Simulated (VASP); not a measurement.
# PbSiO3 in VASP: a PBE single point

Aim: gap, levels, forces and stress of PbSiO3 (cubic perovskite), strained and with displaced atoms at fixed geometry. Runs: PBE. This is a trial cell built on a prototype, not taken from a measured structure, and it needn't be the compound's ground state.

Program: VASP 6.6.1. PAW datasets, plane waves. Spin-unpolarised throughout. Whether this structure exists isn't addressed.

## Step 1: The structure to begin with

It is triclinic, P1 (No. 1); conventional cell a = 3.587 Å, b = 3.725 Å, c = 3.859 Å, α = 90.4°, β = 90.5°, γ = 90.3°, 10.31 Å³ an atom. 

Coordinates:

```
CELL_PARAMETERS angstrom
3.72460 0.01230 0.00850
0.01230 3.85930 -0.01650
0.00850 -0.01650 3.58730
ATOMIC_POSITIONS crystal
Pb 0.98780 0.98160 0.00040
Si 0.51980 0.49870 0.51690
O 0.50300 0.50210 0.01240
O 0.50290 0.01500 0.50760
O 0.99650 0.49460 0.50750
```

## Step 2: Single point with PBE

Input file INCAR:

```
ENCUT = 520.000000
SIGMA = 0.020000
EDIFF = 1.00e-07
GGA = PE
PREC = Accurate
IBRION = -1
ISIF = 2
ISMEAR = -1
NBANDS = 26
NELM = 120
NSW = 0
LASPH = .TRUE.
LCHARG = .FALSE.
LWAVE = .FALSE.
LREAL = .FALSE.
```

Input file KPOINTS:

```
KPOINTS created by Atomic Simulation Environment
0
Gamma
6 6 6
0 0 0
```

Input file POSCAR:

```
Pb Si O
 1.0000000000000000
     3.7246000000000001    0.0123000000000000    0.0085000000000000
     0.0123000000000000    3.8593000000000002   -0.0165000000000000
     0.0085000000000000   -0.0165000000000000    3.5872999999999999
 Pb  Si  O
   1   1   3
Cartesian
  3.6912369600000003  3.8004322200000002 -0.0063651800000000
  1.9465747400000002  1.9224976000000000  1.8504651200000000
  1.8797550300000001  1.9437368300000000  0.0404733700000000
  1.8776004400000001  0.0556997700000000  1.8249406300000002
  3.7219612300000002  1.9126929799999999  1.8208640999999999
```

Potentials: the recommended PBE PAW datasets, 36 valence electrons in the neutral cell.

On the command line:

```
$ mpirun -np 1 vasp_std
```

Standard output, without the iteration lines:

```text
POSCAR found type information on POSCAR PbSiO
 POSCAR found :  3 types and       5 ions
 LDA part: xc-table for (Slater+PW92), standard interpolation
 POSCAR, INCAR and KPOINTS ok, starting setup
 FFT: planning ... GRIDC
 FFT: planning ... GRID_SOFT
 FFT: planning ... GRID
 WAVECAR not read
 entering main loop
```

OSZICAR:

```text
N       E                     dE             d eps       ncg     rms          rms(c)
DAV:   1     0.365460611320E+03    0.36546E+03   -0.18248E+04  5874   0.163E+03
DAV:   2    -0.298503579744E+00   -0.36576E+03   -0.34405E+03  6340   0.435E+02
DAV:   3    -0.357956804940E+02   -0.35497E+02   -0.34980E+02  7298   0.141E+02
DAV:   4    -0.368043994893E+02   -0.10087E+01   -0.10051E+01  7374   0.244E+01
DAV:   5    -0.368294177438E+02   -0.25018E-01   -0.25009E-01  7690   0.402E+00    0.137E+01
DAV:   6    -0.324746025855E+02    0.43548E+01   -0.13817E+01  8300   0.307E+01    0.510E+00
DAV:   7    -0.325072203291E+02   -0.32618E-01   -0.83542E-01  6618   0.558E+00    0.242E+00
DAV:   8    -0.324933844246E+02    0.13836E-01   -0.67519E-02  7536   0.249E+00    0.665E-01
DAV:   9    -0.324926076623E+02    0.77676E-03   -0.10540E-02  8992   0.109E+00    0.243E-01
DAV:  10    -0.324929833127E+02   -0.37565E-03   -0.17931E-03  6792   0.285E-01    0.992E-02
DAV:  11    -0.324930050351E+02   -0.21722E-04   -0.12299E-04  7546   0.103E-01    0.493E-02
DAV:  12    -0.324930159398E+02   -0.10905E-04   -0.48468E-05  7598   0.717E-02    0.807E-03
DAV:  13    -0.324930154629E+02    0.47684E-06   -0.48160E-06  7688   0.223E-02    0.385E-03
DAV:  14    -0.324930152412E+02    0.22170E-06   -0.59777E-07  6970   0.645E-03    0.153E-03
DAV:  15    -0.324930151611E+02    0.80141E-07   -0.72455E-08  3688   0.221E-03
   1 F= -.32493015E+02 E0= -.32493015E+02  d E =-.992962E-13
```

OUTCAR, selected sections:

```text
k-points           NKPTS =    112   k-points in BZ     NKDIM =    112   number of bands    NBANDS=     26

   NELECT =      36.0000    total number of electrons

   dimension x,y,z NGX =    28 NGY =   30 NGZ =   28
   dimension x,y,z NGXF=    56 NGYF=   60 NGZF=   56

  energy-cutoff  :      520.00
  volume of cell :       51.56
      direct lattice vectors                 reciprocal lattice vectors
     3.724600000  0.012300000  0.008500000     0.268489502 -0.000858441 -0.000640126
     0.012300000  3.859300000 -0.016500000    -0.000858441  0.259122187  0.001193882
     0.008500000 -0.016500000  3.587300000    -0.000640126  0.001193882  0.278768193

 k-points in reciprocal lattice and weights: KPOINTS created by Atomic Simulation Env
   0.00000000  0.00000000  0.00000000       0.005
   0.16666667 -0.00000000  0.00000000       0.009
   0.33333333 -0.00000000 -0.00000000       0.009
   0.50000000 -0.00000000 -0.00000000       0.005
  -0.00000000  0.16666667  0.00000000       0.009
   0.16666667  0.16666667  0.00000000       0.009
   0.33333333  0.16666667 -0.00000000       0.009
   0.50000000  0.16666667 -0.00000000       0.009
[... 104 more k-points ...]

 E-fermi :   9.5610

 k-point     1 :       0.0000    0.0000    0.0000
  band No.  band energies     occupation
      1     -12.1995      2.00000
      2      -9.0324      2.00000
      3      -8.9768      2.00000
      4      -6.6397      2.00000
      5      -6.6241      2.00000
      6      -6.6017      2.00000
      7      -6.5655      2.00000
      8      -6.3843      2.00000
      9       0.8138      2.00000
     10       0.9287      2.00000
     11       0.9387      2.00000
     12       3.1029      2.00000
     13       6.2514      2.00000
     14       6.2720      2.00000
     15       6.3437      2.00000
     16       6.5231      2.00000
     17       6.5590      2.00000
     18       6.6180      2.00000
     19      10.1214      0.00000
     20      17.1976      0.00000
     21      17.4353      0.00000
     22      17.9039      0.00000
     23      18.9678      0.00000
     24      19.1694      0.00000
     25      19.3985      0.00000
     26      19.5923      0.00000

 k-point     2 :       0.1667   -0.0000    0.0000
  band No.  band energies     occupation
      1     -12.0355      2.00000
      2      -9.2113      2.00000
      3      -8.9304      2.00000
      4      -6.6778      2.00000
      5      -6.6336      2.00000
      6      -6.6225      2.00000
      7      -6.5945      2.00000
      8      -6.4284      2.00000
      9       0.6978      2.00000
     10       0.9688      2.00000
     11       1.1785      2.00000
     12       3.1161      2.00000
     13       5.9505      2.00000
     14       6.1546      2.00000
     15       6.4113      2.00000
     16       6.5059      2.00000
     17       6.5308      2.00000
     18       6.6507      2.00000
     19      10.9604      0.00000
     20      15.6967      0.00000
     21      16.6426      0.00000
     22      17.3599      0.00000
     23      19.2451      0.00000
     24      19.5820      0.00000
     25      19.8238      0.00000
     26      20.4779      0.00000

 k-point     3 :       0.3333   -0.0000   -0.0000
  band No.  band energies     occupation
      1     -11.6016      2.00000
      2      -9.7166      2.00000
      3      -8.8022      2.00000
      4      -6.7617      2.00000
      5      -6.7008      2.00000
      6      -6.6778      2.00000
      7      -6.6176      2.00000
      8      -6.4751      2.00000
      9       0.6877      2.00000
     10       1.3015      2.00000
     11       1.6523      2.00000
     12       2.4746      2.00000
     13       5.2136      2.00000
     14       5.5908      2.00000
     15       6.2582      2.00000
     16       6.7127      2.00000
     17       6.8181      2.00000
     18       7.7044      2.00000
     19      12.5955      0.00000
     20      13.3929      0.00000
     21      15.8874      0.00000
     22      16.5928      0.00000
     23      19.2653      0.00000
     24      19.9229      0.00000
     25      20.6684      0.00000
     26      20.8612      0.00000

 k-point     4 :       0.5000   -0.0000   -0.0000
  band No.  band energies     occupation
      1     -11.2467      2.00000
      2     -10.1154      2.00000
      3      -8.7299      2.00000
      4      -6.8202      2.00000
      5      -6.7412      2.00000
      6      -6.7141      2.00000
      7      -6.6158      2.00000
      8      -6.4797      2.00000
      9       0.9341      2.00000
     10       1.4920      2.00000
     11       1.8434      2.00000
     12       1.9977      2.00000
     13       4.7766      2.00000
     14       5.2760      2.00000
     15       6.2001      2.00000
     16       6.8154      2.00000
     17       6.9255      2.00000
     18       8.7591      2.00000
     19      12.0083      0.00000
     20      13.6615      0.00000
     21      15.6081      0.00000
     22      16.2626      0.00000
     23      18.7471      0.00000
     24      19.2891      0.00000
     25      20.7991      0.00000
     26      21.5270      0.00000

 k-point     5 :      -0.0000    0.1667    0.0000
  band No.  band energies     occupation
      1     -12.0591      2.00000
      2      -9.1535      2.00000
      3      -8.9826      2.00000
      4      -6.6664      2.00000
      5      -6.6498      2.00000
      6      -6.6171      2.00000
      7      -6.6004      2.00000
      8      -6.4206      2.00000
      9       0.7786      2.00000
     10       0.9530      2.00000
     11       1.0950      2.00000
     12       3.2635      2.00000
     13       5.9904      2.00000
     14       6.0911      2.00000
     15       6.3310      2.00000
     16       6.4195      2.00000
     17       6.6067      2.00000
     18       6.6789      2.00000
     19      10.9651      0.00000
     20      15.6080      0.00000
     21      16.8953      0.00000
     22      17.3461      0.00000
     23      19.5081      0.00000
     24      19.6072      0.00000
     25      19.8951      0.00000
     26      20.2648      0.00000

[... the tables of k-points 6 to 112 left out ...]

  Total        2.3138628      0.7010614      3.3260822     -0.2197493      0.6091214     -0.2329826
  in kB       71.8965069     21.7834306    103.3482610     -6.8280661     18.9266633     -7.2392510
  external PRESSURE =      65.6760662 kB  Pullay stress =       0.0000000 kB

 POSITION                                       TOTAL-FORCE (eV/Angst)
 -----------------------------------------------------------------------------------
      3.69124      3.80043     -0.00637         0.518667      0.430164      0.273347
      1.94657      1.92250      1.85047        -0.647245     -0.601724     -0.397072
      1.87976      1.94374      0.04047        -0.117904      0.266257     -0.075370
      1.87760      0.05570      1.82494        -0.065603     -0.491283      0.094221
      3.72196      1.91269      1.82086         0.312086      0.396585      0.104874
 -----------------------------------------------------------------------------------
    total drift:                                0.000180      0.000105      0.000111

  FREE ENERGIE OF THE ION-ELECTRON SYSTEM (eV)
  ---------------------------------------------------
  free  energy   TOTEN  =       -32.4930151611 eV

  energy  without entropy=      -32.4930151611  energy(sigma->0) =      -32.49301516
```

Run time: 1.7 min. Hardware: 1 MPI rank of Intel Xeon Platinum 8488C, shared host; peak memory 0.26 GiB.

Gap with PBE: 1.05 eV, valence top at (0.00, 0.00, 0.50), conduction bottom at Γ among the points of the k mesh. Least direct gap: 2.61 eV. The pressure is 6.57 GPa, and the largest force is 0.969 eV/Å, on atom 2 (Si).

## Step 3: Summary

| level | gap (eV) | pressure (GPa) | largest force (eV/Å) |
| --- | --- | --- | --- |
| PBE | 1.05* | 6.57 | 0.969 |

A star marks a gap among the mesh's points alone.

In words: Spin-orbit coupling is left out, though the cell holds Pb (Z = 82); in an element this heavy it can shift bands and gaps by tenths of an eV. Forces up to 0.97 eV/Å (PBE) show atoms off their equilibrium places at that level.
